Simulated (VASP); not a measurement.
Calculation: HSE06 screened hybrid, VASP's PBE PAW potentials (set 64) (plane waves; VASP 6.6.1).

A VASP calculation is set up with these files.

File POSCAR:
```
C5Si3
1
    4.2060812882    -0.0026615423     0.0000000000
   -0.0026615423     4.2060812882     0.0000000000
    0.0000000000     0.0000000000     4.3800214192
C Si
5 3
Direct
  0.0000000000   0.0000000000   0.0342196951
  0.2736112009   0.2263887991   0.2426780327
  0.5000000000   0.5000000000   0.0342196951
  0.7263887991   0.7736112009   0.2426780327
  0.5000000000   0.0000000000   0.4487268647
  0.7316562752   0.2316562752   0.7747268084
  0.0000000000   0.5000000000   0.4480240626
  0.2683437248   0.7683437248   0.7747268084
```

**KPOINTS**
```
Automatic mesh
0
Gamma
4 4 4
0 0 0
```

INCAR:
```
! general
SYSTEM   = C5Si3
PREC     = Accurate
ENCUT    = 500
LREAL    = .FALSE.
LASPH    = .TRUE.
ISYM     = 3

! electronic loop
EDIFF    = 1E-6
NELM     = 60
ALGO     = Normal

! smearing
ISMEAR   = 0
SIGMA    = 0.05

! functional
GGA      = PE
LHFCALC  = .TRUE.
AEXX     = 0.25
HFSCREEN = 0.2
PRECFOCK = Fast

! ions
ISIF     = 2

! output
LWAVE    = .FALSE.
LCHARG   = .FALSE.
```

POTCAR, in this order: C Si (PBE.64 set). Program: vasp_std. Read from the step before: WAVECAR.

Output of the run:

**OSZICAR**
```
       N       E                     dE             d eps       ncg     rms          rms(c)
DAV:   1    -0.654761409723E+02   -0.65476E+02   -0.13306E+00   917   0.809E+00    0.511E+00
DAV:   2    -0.654897438943E+02   -0.13603E-01   -0.47297E-02  1123   0.132E+00    0.330E+00
DAV:   3    -0.654876537004E+02    0.20902E-02   -0.53440E-03  1078   0.453E-01    0.197E+00
DAV:   4    -0.654868896955E+02    0.76400E-03   -0.73858E-04  1093   0.177E-01    0.115E+00
DAV:   5    -0.654865953062E+02    0.29439E-03   -0.14827E-04  1013   0.834E-02    0.666E-01
DAV:   6    -0.654865046644E+02    0.90642E-04   -0.63993E-05  1047   0.512E-02    0.381E-01
DAV:   7    -0.654864771752E+02    0.27489E-04   -0.13346E-05  1023   0.242E-02    0.219E-01
DAV:   8    -0.654864680728E+02    0.91024E-05   -0.38847E-06   996   0.144E-02    0.126E-01
DAV:   9    -0.654864653368E+02    0.27360E-05   -0.14618E-06   656   0.924E-03    0.726E-02
DAV:  10    -0.654864646162E+02    0.72064E-06   -0.59795E-07   646   0.603E-03
   1 F= -.65486465E+02 E0= -.65486446E+02  d E =-.372100E-04
```

### OUTCAR
```
------------------------ aborting loop because EDIFF is reached ----------------------------------------
  FORCE on cell =-STRESS in cart. coord.  units (eV):
  Direction    XX          YY          ZZ          XY          YZ          ZX
  --------------------------------------------------------------------------------------
  Total       -2.2191980     -2.2191980     -3.0772879      0.4395699      0.0000000      0.0000000
  in kB      -45.8854775    -45.8854775    -63.6278609      9.0888123      0.0000000      0.0000000
  external PRESSURE =     -51.7996053 kB  Pullay stress =       0.0000000 kB
  volume of cell :       77.49
      direct lattice vectors                 reciprocal lattice vectors
     4.206081288 -0.002661542  0.000000000     0.237751088  0.000150445  0.000000000
    -0.002661542  4.206081288  0.000000000     0.000150445  0.237751088  0.000000000
     0.000000000  0.000000000  4.380021419     0.000000000  0.000000000  0.228309386
 POSITION                                       TOTAL-FORCE (eV/Angst)
 -----------------------------------------------------------------------------------
      0.00000      0.00000      0.14988        -0.000000      0.000000     -0.045016
      1.15023      0.95148      1.06293        -0.072818      0.072818     -0.027556
      2.10171      2.10171      0.14988        -0.000000      0.000000     -0.045016
      3.05319      3.25194      1.06293         0.072818     -0.072818     -0.027556
      2.10304     -0.00133      1.96543        -0.000000      0.000000      0.259575
      3.07679      0.97242      3.39332         0.059811      0.059811     -0.088757
     -0.00133      2.10304      1.96235        -0.000000      0.000000      0.063081
      1.12663      3.23100      3.39332        -0.059811     -0.059811     -0.088757
 -----------------------------------------------------------------------------------
    total drift:                                0.000002      0.000005     -0.000091
  FREE ENERGIE OF THE ION-ELECTRON SYSTEM (eV)
  ---------------------------------------------------
  free  energy   TOTEN  =       -65.4864646162 eV

  energy  without entropy=      -65.4864274061  energy(sigma->0) =      -65.48644601

  exchange ACFDT corr.  =         0.00000000  see jH, gK, PRB 81, 115126
```
(Selected blocks of OUTCAR.)

The cell's shape comes from a PBE relaxation.
